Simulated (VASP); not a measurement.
# RbZnF3 (Pm-3m) in VASP: settings compared, part 2 of 3

VASP 6.6.1. Earlier steps stand in the parts before.

### 3 Single point, r2SCAN (uniaxial_z strain -4.0%)

The input, POSCAR:

```
RbZnF3
1.0
    4.1067856870      0.0000000000      0.0000000000
    0.0000000000      4.1067856870      0.0000000000
    0.0000000000      0.0000000000      3.9425142595
Rb Zn F
1 1 3
Direct
    0.0000000000      0.0000000000      0.0000000000
    0.5000000000      0.5000000000      0.5000000000
    0.5000000000      0.5000000000      0.0000000000
    0.5000000000      0.0000000000      0.5000000000
    0.0000000000      0.5000000000      0.5000000000
```

The input, INCAR.step1:

```
SYSTEM = RbZnF3
PREC     = Accurate       ! precision mode
ENCUT    = 520            ! plane-wave cutoff, eV
ISMEAR   = 0              ! smearing method
SIGMA    = 0.01           ! smearing width, eV
LREAL    = .FALSE.        ! projectors in reciprocal space
LASPH    = .TRUE.         ! aspherical terms in the spheres
NELM     = 60             ! most SCF steps
NBANDS   = 29             ! bands
GGA      = PE             ! functional
ALGO     = Normal         ! electronic algorithm
EDIFF    = 1E-4           ! SCF threshold, eV
LWAVE    = .TRUE.         ! write WAVECAR
LCHARG   = .FALSE.        ! write CHGCAR
```

The input, INCAR.step2:

```
SYSTEM = RbZnF3
PREC     = Accurate       ! precision mode
ENCUT    = 520            ! plane-wave cutoff, eV
EDIFF    = 1E-6           ! SCF threshold, eV
ISMEAR   = 0              ! smearing method
SIGMA    = 0.01           ! smearing width, eV
LREAL    = .FALSE.        ! projectors in reciprocal space
LASPH    = .TRUE.         ! aspherical terms in the spheres
NELM     = 60             ! most SCF steps
ALGO     = Normal         ! electronic algorithm
ISIF     = 2              ! what is computed and relaxed
LWAVE    = .FALSE.        ! write WAVECAR
LCHARG   = .FALSE.        ! write CHGCAR
METAGGA  = R2SCAN         ! meta-GGA
LMIXTAU  = .TRUE.       
NBANDS   = 29             ! bands
ISTART   = 1
```

The input, KPOINTS:

```
regular mesh
0
G
  6 6 6
  0 0 0
```

Potentials or basis: VASP PAW PBE potentials, release 64 (Rb_sv, Zn, F).

Started as:

```sh
cat potpaw_PBE.64/Rb_sv/POTCAR potpaw_PBE.64/Zn/POTCAR potpaw_PBE.64/F/POTCAR > POTCAR
cp INCAR.step1 INCAR
mpirun -np 1 vasp_std > vasp.out
cp INCAR.step2 INCAR
mpirun -np 1 vasp_std > vasp.out
```

OUTCAR:

```text
SYSTEM = RbZnF3
   PREC = Accurate
   ENCUT = 520
   EDIFF = 1E-6
   ISMEAR = 0
   LREAL = .FALSE.
   LASPH = .TRUE.
   NELM = 60
   ISIF = 2
   METAGGA = R2SCAN
   ISTART = 1

 ion  position               nearest neighbor table
   1  0.000  0.000  0.000-   4 2.85   5 2.85   4 2.85   5 2.85   5 2.85   5 2.85   4 2.85   4 2.85
                             3 2.90   3 2.90   3 2.90   3 2.90   2 3.51   2 3.51   2 3.51   2 3.51
   2  0.500  0.500  0.500-   3 1.97   3 1.97   5 2.05   4 2.05   4 2.05   5 2.05   1 3.51   1 3.51
                             1 3.51   1 3.51   1 3.51   1 3.51   1 3.51   1 3.51
   3  0.500  0.500  0.000-   2 1.97   2 1.97   1 2.90   1 2.90   1 2.90   1 2.90
   4  0.500  0.000  0.500-   2 2.05   2 2.05   1 2.85   1 2.85   1 2.85   1 2.85
   5  0.000  0.500  0.500-   2 2.05   2 2.05   1 2.85   1 2.85   1 2.85   1 2.85

  LATTYP: Found a simple tetragonal cell.
 ALAT       =     4.1067856870
 C/A-ratio  =     0.9600000000

  Lattice vectors:

 A1 = (   4.1067856870,   0.0000000000,   0.0000000000)
 A2 = (   0.0000000000,   4.1067856870,   0.0000000000)
 A3 = (   0.0000000000,   0.0000000000,   3.9425142595)

Analysis of symmetry for initial positions (statically):
=====================================================================
 Subroutine PRICEL returns:
 Original cell was already a primitive cell.

 Routine SETGRP: Setting up the symmetry group for a
 simple tetragonal supercell.

 Subroutine GETGRP returns: Found 16 space group operations
 (whereof 16 operations were pure point group operations)
 out of a pool of 16 trial point group operations.

The static configuration has the point symmetry D_4h.

Analysis of symmetry for dynamics (positions and initial velocities):
=====================================================================
 Subroutine PRICEL returns:
 Original cell was already a primitive cell.

 Routine SETGRP: Setting up the symmetry group for a
 simple tetragonal supercell.

 Subroutine GETGRP returns: Found 16 space group operations
 (whereof 16 operations were pure point group operations)
 out of a pool of 16 trial point group operations.

The dynamic configuration has the point symmetry D_4h.

 Subroutine INISYM returns: Found 16 space group operations
 (whereof 16 operations are pure point group operations),
 and found     1 'primitive' translations

----------------------------------------------------------------------------------------

                                     Primitive cell

  volume of cell :      66.4932

  direct lattice vectors                    reciprocal lattice vectors
     4.106785687  0.000000000  0.000000000     0.243499436  0.000000000  0.000000000
     0.000000000  4.106785687  0.000000000     0.000000000  0.243499436  0.000000000
     0.000000000  0.000000000  3.942514259     0.000000000  0.000000000  0.253645246

  length of vectors
     4.106785687  4.106785687  3.942514259     0.243499436  0.243499436  0.253645246

  position of ions in fractional coordinates (direct lattice)
     0.000000000  0.000000000  0.000000000
     0.500000000  0.500000000  0.500000000
     0.500000000  0.500000000  0.000000000
     0.500000000  0.000000000  0.500000000
[... 37 lines left out ...]
            Coordinates               Weight
  0.000000  0.000000  0.000000      1.000000
  0.166667  0.000000  0.000000      4.000000
  0.333333  0.000000  0.000000      4.000000
  0.500000  0.000000  0.000000      2.000000
  0.166667  0.166667  0.000000      4.000000
  0.333333  0.166667  0.000000      8.000000
[... 16 lines left out ...]
  0.333333  0.000000  0.333333      8.000000
  0.500000  0.000000  0.333333      4.000000
 [... further k-points ...]
   k-points           NKPTS =     40   k-points in BZ     NKDIM =     40   number of bands    NBANDS=     29
   number of dos      NEDOS =    301   number of ions     NIONS =      5
   total plane-waves  NPLWV =  30720
   dimension x,y,z NGX =    32 NGY =   32 NGZ =   30
   dimension x,y,z NGXF=    64 NGYF=   64 NGZF=   60
   ions per type =               1   1   3
   NGX,Y,Z   is equivalent  to a cutoff of  12.95, 12.95, 12.65 a.u.
   NGXF,Y,Z  is equivalent  to a cutoff of  25.91, 25.91, 25.30 a.u.
 SYSTEM =  RbZnF3
   PREC   = accura    normal or accurate (medium, high low for compatibility)
   ISTART =      1    job   : 0-new  1-cont  2-samecut
   ICHARG =      0    charge: 1-file 2-atom 10-const
   ISPIN  =      1    spin polarized calculation?
   LNONCOLLINEAR =      F non collinear calculations
   LSORBIT =      F    spin-orbit coupling
   LASPH  =      T    aspherical Exc in radial PAW
   ENCUT  =  520.0 eV  38.22 Ry    6.18 a.u.   7.64  7.64  7.33*2*pi/ulx,y,z
   NELM   =     60;   NELMIN=  2; NELMDL=  0     # of ELM steps
   EDIFF  = 0.1E-05   stopping-criterion for ELM
   LREAL  =      F    real-space projection
   EDIFFG = 0.1E-04   stopping-criterion for IOM
   NSW    =      0    number of steps for IOM
   IBRION =     -1    ionic relax: 0-MD 1-quasi-New 2-CG
   NFREE  =      0    steps in history (QN), initial steepest desc. (CG)
   ISIF   =      2    stress and relaxation
   ISYM   =      2    0-nonsym 1-usesym 2-fastsym
   POTIM  = 0.5000    time-step for ionic-motion
   TEBEG  =    0.0;   TEEND  =   0.0 temperature during run
   PSTRESS=    0.0 pullay stress
   NELECT =      42.0000    total number of electrons
   NUPDOWN=      -1.0000    fix difference up-down
   EMIN   =  10.00;   EMAX   =-10.00  energy-range for DOS
   EFERMI =   0.00;   METHOD = LEGACY
   ISMEAR =     0;   SIGMA  =   0.01  broadening in eV -4-tet -1-fermi 0-gaus
   EFERMI_NEDOS =   21; number of points for ismear=-14 and -15
   IALGO  =     38    algorithm
   IMIX   =      4    mixing-type and parameters
     AMIX     =   0.40;   BMIX     =  1.00
     AMIX_MAG =   1.60;   BMIX_MAG =  1.00
  volume/ion in A,a.u.               =      13.30        89.74
  Fermi-wavevector in a.u.,A,eV,Ry     =   1.404641  2.654387 26.844534  1.973018
  Thomas-Fermi vector in A             =   2.527183
   LORBIT       =      0    0 simple, 1 ext, 2 COOP (PROOUT), +10 PAW based schemes
   METAGGA = R2SCAN    functional components
   LHFCALC =     F    Hartree Fock is set to
   AEXX    =    0.0000 exact exchange contribution
   IVDW    =     0    specifies the selected vdW correction
   LEPSILON=     F    determine dielectric tensor
   LRPA    =     F    only Hartree local field effects (RPA)
 non-spin polarized calculation
 Gauss-broadening in eV      SIGMA  =   0.01
  energy-cutoff  :      520.00
  volume of cell :       66.49
 maximum number of plane-waves:      1812
 NGX is ok and might be reduce to    32
   NGX = 15   NGY = 15   NGZ = 15

 number of electron      41.9999990 magnetization

 Free energy of the ion-electron system (eV)
  ---------------------------------------------------
  ext. energy  EPLUGINS =         0.00000000
  ---------------------------------------------------
  free energy    TOTEN  =       -46.10466137 eV

  energy without entropy =      -46.10466137  energy(sigma->0) =      -46.10466137

 E-fermi :  -0.7179     XC(G=0): -10.8298

 val. band max:       -0.7719207276   @ k =   0.5000   0.5000   0.5000
 cond. band min:       3.8526049234   @ k =   0.0000   0.0000   0.0000
 fundamental gap:      4.6245256509
 Fermi energy:        -0.7178651779

 k-point     1 :       0.0000    0.0000    0.0000
  band No.  band energies     occupation
      1     -25.1547      2.00000
      2     -23.6021      2.00000
      3     -23.1206      2.00000
      4     -23.0138      2.00000
      5      -8.7011      2.00000
      6      -8.7011      2.00000
[... 757 lines left out ...]
     28      12.8430      0.00000
     29      13.1428      0.00000

 [... further k-points ...]

------------------------ aborting loop because EDIFF is reached ----------------------------------------

  FORCE on cell =-STRESS in cart. coord.  units (eV):
  Direction    XX          YY          ZZ          XY          YZ          ZX
  --------------------------------------------------------------------------------------
  -------------------------------------------------------------------------------------
  Total        1.1968705      1.1968705      3.0311616      0.0000000      0.0000000      0.0000000
  in kB       28.8390131     28.8390131     73.0368981      0.0000000      0.0000000      0.0000000
  external PRESSURE =      43.5716415 kB  Pullay stress =       0.0000000 kB

 VOLUME and BASIS-vectors are now :
 -----------------------------------------------------------------------------
  energy-cutoff  :      520.00
  volume of cell :       66.49
      direct lattice vectors                 reciprocal lattice vectors
     4.106785687  0.000000000  0.000000000     0.243499436  0.000000000  0.000000000
     0.000000000  4.106785687  0.000000000     0.000000000  0.243499436  0.000000000
     0.000000000  0.000000000  3.942514259     0.000000000  0.000000000  0.253645246

 POSITION                                       TOTAL-FORCE (eV/Angst)
 -----------------------------------------------------------------------------------
      0.00000      0.00000      0.00000         0.000000      0.000000      0.000000
      2.05339      2.05339      1.97126         0.000000      0.000000      0.000000
      2.05339      2.05339      0.00000         0.000000      0.000000      0.000000
      2.05339      0.00000      1.97126         0.000000      0.000000      0.000000
      0.00000      2.05339      1.97126         0.000000      0.000000      0.000000
 -----------------------------------------------------------------------------------
    total drift:                                0.000000     -0.000000     -0.000000

  FREE ENERGIE OF THE ION-ELECTRON SYSTEM (eV)
  ---------------------------------------------------
  free  energy   TOTEN  =       -46.1046613689 eV

  energy  without entropy=      -46.1046613689  energy(sigma->0) =      -46.10466137
```

It took 2.4 min on 1 thread of AMD EPYC 9R45 (Zen 5), shared host; peak memory 0.19 GiB.

Results:

- Free energy: -46.1047 eV
- Pressure: 4.4 GPa
- Band gap on the k mesh: 4.62 eV, indirect (least direct gap 6.52 eV)

Stress tensor (GPa, compression positive):
```
2.88 0.00 0.00
0.00 2.88 0.00
0.00 0.00 7.30
```

Levels at points of the mesh, in eV from the valence-band top:
| k point | band 18 | band 19 | band 20 | band 21 | band 22 | band 23 | band 24 | band 25 |
| --- | --- | --- | --- | --- | --- | --- | --- | --- |
| (0.00, 0.00, 0.00) | -2.24 | -1.91 | -1.91 | -1.89 | 4.62 | 8.88 | 9.10 | 10.86 |
| (0.50, 0.00, 0.00) | -2.26 | -1.81 | -1.80 | -1.64 | 7.35 | 9.22 | 10.02 | 11.88 |
| (0.50, 0.50, 0.00) | -1.99 | -1.99 | -1.75 | -0.25 | 8.53 | 10.82 | 11.41 | 11.41 |
| (0.00, 0.00, 0.50) | -2.24 | -1.88 | -1.88 | -1.61 | 7.63 | 9.38 | 10.37 | 12.07 |
| (0.50, 0.00, 0.50) | -2.03 | -2.01 | -1.77 | -0.06 | 8.71 | 11.08 | 11.44 | 11.73 |
| (0.50, 0.50, 0.50) | -1.72 | -1.72 | -0.24 | 0.00 | 8.92 | 8.92 | 9.02 | 11.02 |

Caveat: the PAW data sets were made with another functional, which shifts forces and pressure a little. A k mesh can miss the band edges.

[end of part 2 of 3]
